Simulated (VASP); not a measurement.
All values below come from optB86b-vdW, VASP's PBE PAW potentials (set 64) (plane waves; VASP).

A VASP calculation is set up with these files.

### POSCAR
```
Ge
1
    0.0000000000     2.7965665188     2.7965665188
    2.7965665188     0.0000000000     2.7965665188
    2.7965665188     2.7965665188     0.0000000000
Ge
2
Direct
  0.0000000000   0.0000000000   0.0000000000
  0.2500000000   0.2500000000   0.2500000000
```

**INCAR**
```
! general
SYSTEM    =  Ge
PREC      =  Accurate
ENCUT     =  520
LREAL     =  .False.   ! projection in real space or not
LASPH     =  .True.

! electronic loop
EDIFF     =  1E-7   ! SCF stop (eV)
NELM      =  100
ALGO      =  Normal
LMAXMIX   =  4

! smearing
ISMEAR    =  1
SIGMA     =  0.1   ! width (eV)

! functional
GGA       =  MK
LUSE_VDW  =  .True.
AGGAC     =  0.0
PARAM1    =  0.1234
PARAM2    =  1.0

! ions
ISIF      =  2   ! forces and stress, cell fixed

! output
LWAVE     =  .False.
LCHARG    =  .False.
```

### KPOINTS
```
Automatic mesh
0
Gamma
11 11 11
0 0 0
```

POTCAR, in this order: Ge_d (PBE.64 set). Program: vasp_std.

What VASP printed:

**OUTCAR**
```
 ion  position               nearest neighbor table
   1  0.000  0.000  0.000-   2 2.42   2 2.42   2 2.42   2 2.42
   2  0.250  0.250  0.250-   1 2.42   1 2.42   1 2.42   1 2.42
  LATTYP: Found a face centered cubic cell.
 ALAT       =     5.5931330376
 Subroutine PRICEL returns:
 Original cell was already a primitive cell.
 Subroutine GETGRP returns: Found 48 space group operations
The static configuration has the point symmetry T_d .
 The point group associated with its full space group is O_h .
The dynamic configuration has the point symmetry T_d .
 Subroutine INISYM returns: Found 48 space group operations
 Subroutine IBZKPT returns following result:
 Found     56 irreducible k-points:

 Following reciprocal coordinates:
            Coordinates               Weight
  0.000000  0.000000  0.000000      1.000000
  0.090909  0.000000  0.000000      8.000000
  0.181818  0.000000  0.000000      8.000000
  0.272727  0.000000  0.000000      8.000000
  0.363636  0.000000  0.000000      8.000000
  0.454545  0.000000  0.000000      8.000000
  0.090909  0.090909  0.000000      6.000000
  0.181818  0.090909  0.000000     24.000000
  0.272727  0.090909  0.000000     24.000000
  0.363636  0.090909  0.000000     24.000000
  0.454545  0.090909  0.000000     24.000000
 -0.454545  0.090909  0.000000     24.000000
 -0.363636  0.090909  0.000000     24.000000
 -0.272727  0.090909  0.000000     24.000000
 -0.181818  0.090909  0.000000     24.000000
 -0.090909  0.090909  0.000000     12.000000
  0.181818  0.181818  0.000000      6.000000
  0.272727  0.181818  0.000000     24.000000
  0.363636  0.181818  0.000000     24.000000
  0.454545  0.181818  0.000000     24.000000
 -0.454545  0.181818  0.000000     24.000000
 -0.363636  0.181818  0.000000     24.000000
 -0.272727  0.181818  0.000000     24.000000
...
```

### OSZICAR
```
       N       E                     dE             d eps       ncg     rms          rms(c)
DAV:   1     0.166322205583E+03    0.16632E+03   -0.15321E+04  2088   0.429E+03
DAV:   2     0.172946316647E+02   -0.14903E+03   -0.14638E+03  2016   0.528E+02
DAV:   3    -0.194712594582E+01   -0.19242E+02   -0.19051E+02  2208   0.144E+02
DAV:   4    -0.254193146931E+01   -0.59481E+00   -0.59356E+00  2352   0.291E+01
DAV:   5    -0.255172061065E+01   -0.97891E-02   -0.97870E-02  2208   0.379E+00    0.326E+00
DAV:   6    -0.247150818941E+01    0.80212E-01   -0.35021E-02  2186   0.146E+00    0.194E+00
DAV:   7    -0.242873310760E+01    0.42775E-01   -0.83022E-02  2200   0.233E+00    0.157E-01
DAV:   8    -0.243028968634E+01   -0.15566E-02   -0.53636E-03  2168   0.823E-01    0.553E-02
DAV:   9    -0.243034531753E+01   -0.55631E-04   -0.18562E-04  2258   0.175E-01    0.142E-02
DAV:  10    -0.243035111056E+01   -0.57930E-05   -0.21418E-05  2368   0.721E-02    0.705E-03
DAV:  11    -0.243035176681E+01   -0.65625E-06   -0.36155E-06  2276   0.291E-02    0.112E-03
DAV:  12    -0.243035180790E+01   -0.41089E-07   -0.14823E-07  1626   0.516E-03
   1 F= -.24303518E+01 E0= -.24303723E+01  d E =0.613340E-04
```

OUTCAR:
```
------------------------ aborting loop because EDIFF is reached ----------------------------------------
  FORCE on cell =-STRESS in cart. coord.  units (eV):
  Direction    XX          YY          ZZ          XY          YZ          ZX
  --------------------------------------------------------------------------------------
  Total        1.2356830      1.2356830      1.2356830     -0.0000000      0.0000000      0.0000000
  in kB       45.2597538     45.2597538     45.2597538     -0.0000000      0.0000000      0.0000000
  external PRESSURE =      45.2597538 kB  Pullay stress =       0.0000000 kB
  volume of cell :       43.74
      direct lattice vectors                 reciprocal lattice vectors
     0.000000000  2.796566519  2.796566519    -0.178790669  0.178790669  0.178790669
     2.796566519  0.000000000  2.796566519     0.178790669 -0.178790669  0.178790669
     2.796566519  2.796566519  0.000000000     0.178790669  0.178790669 -0.178790669
 POSITION                                       TOTAL-FORCE (eV/Angst)
 -----------------------------------------------------------------------------------
      0.00000      0.00000      0.00000        -0.000000     -0.000000     -0.000000
      1.39828      1.39828      1.39828         0.000000      0.000000      0.000000
 -----------------------------------------------------------------------------------
    total drift:                                0.000000      0.000000      0.000000
  FREE ENERGIE OF THE ION-ELECTRON SYSTEM (eV)
  ---------------------------------------------------
  free  energy   TOTEN  =        -2.4303518079 eV

  energy  without entropy=       -2.4304131419  energy(sigma->0) =       -2.43037225
```
(Selected blocks of OUTCAR.)

### OUTCAR
```
 val. band max:        5.2235519578   @ k =   0.0000   0.0000   0.0000

 cond. band min:       5.4915818668   @ k =   0.0000   0.0000   0.0000


 Fermi energy:         5.4130670818

 k-point     1 :       0.0000    0.0000    0.0000
  band No.  band energies     occupation
      1     -19.6785      2.00000
      2     -19.6785      2.00000
      3     -19.6785      2.00000
      4     -19.6391      2.00000
      5     -19.6391      2.00000
      6     -19.4098      2.00000
      7     -19.4098      2.00000
      8     -19.4098      2.00000
      9     -19.3927      2.00000
     10     -19.3927      2.00000
     11      -7.8295      2.00000
     12       5.2235      2.02210
     13       5.2235      2.02210
     14       5.2236      2.02210
     15       5.4916      0.02770
     16       7.7749      0.00000
     17       7.7749      0.00000
     18       7.7749      0.00000

 k-point     2 :       0.0909    0.0000    0.0000
  band No.  band energies     occupation
      1     -19.6839      2.00000
      2     -19.6839      2.00000
      3     -19.6770      2.00000
      4     -19.6316      2.00000
      5     -19.6316      2.00000
      6     -19.4175      2.00000
      7     -19.4175      2.00000
      8     -19.4115      2.00000
      9     -19.3861      2.00000
     10     -19.3861      2.00000
     11      -7.7254      2.00000
     12       3.5801      2.00000
     13       5.0181      2.00000
     14       5.0181      2.00000
     15       6.3563     -0.00000
     16       8.0472      0.00000
     17       8.0472      0.00000
     18       8.3099      0.00000

 k-point     3 :       0.1818    0.0000    0.0000
  band No.  band energies     occupation
      1     -19.6929      2.00000
      2     -19.6929      2.00000
      3     -19.6730      2.00000
      4     -19.6175      2.00000
      5     -19.6175      2.00000
      6     -19.4291      2.00000
      7     -19.4291      2.00000
      8     -19.4162      2.00000
      9     -19.3770      2.00000
...
```

The compound is Ge in the diamond structure. This cell is one point of a volume scan, at 0.94 of the reference volume. The band edges printed are those on the k-mesh, which leaves out L, where germanium has its conduction band minimum at ambient pressure. They don't show that the gap is direct.
